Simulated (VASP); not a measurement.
These are PBE GGA, VASP's PBE PAW potentials (set 64) (plane waves; VASP) values and carry that method's errors.

A VASP calculation is set up with these files.

### INCAR
```
ALGO = Normal
EDIFF = 1E-6
ENCUT = 400
GGA = PE
ISIF = 2
ISMEAR = 0
LASPH = .True.
LCHARG = .False.
LMAXMIX = 4
LREAL = .False.
LWAVE = .False.
NELM = 100
PREC = Accurate
SIGMA = 0.272
SYSTEM = Cu3N
```

**POSCAR**
```
Cu3N
1
    3.8360720000     0.0000000000     0.0000000000
    0.0000000000     3.8360720000     0.0000000000
    0.0000000000     0.0000000000     3.8360720000
Cu N
3 1
Direct
  0.0000000000   0.0000000000   0.5000000000
  0.5000000000   0.0000000000   0.0000000000
  0.0000000000   0.5000000000   0.0000000000
  0.0000000000   0.0000000000   0.0000000000
```

**KPOINTS**
```
K-points
0
G
  7 7 7
```

POTCAR, in this order: Cu N (PBE.64 set). Program: vasp_std.

What will the output report for the number of irreducible k-points (NKPTS), largest plane-wave count, number of space-group operations, FFT grid (NGX, NGY, NGZ)?

number of irreducible k-points (NKPTS): 20
largest plane-wave count: 1038
number of space-group operations: 48
FFT grid (NGX, NGY, NGZ): 28 × 28 × 28

The structure comes from a computed database's Cu3N entry; how it stands against other phases isn't given here. The cell was not relaxed at this level.
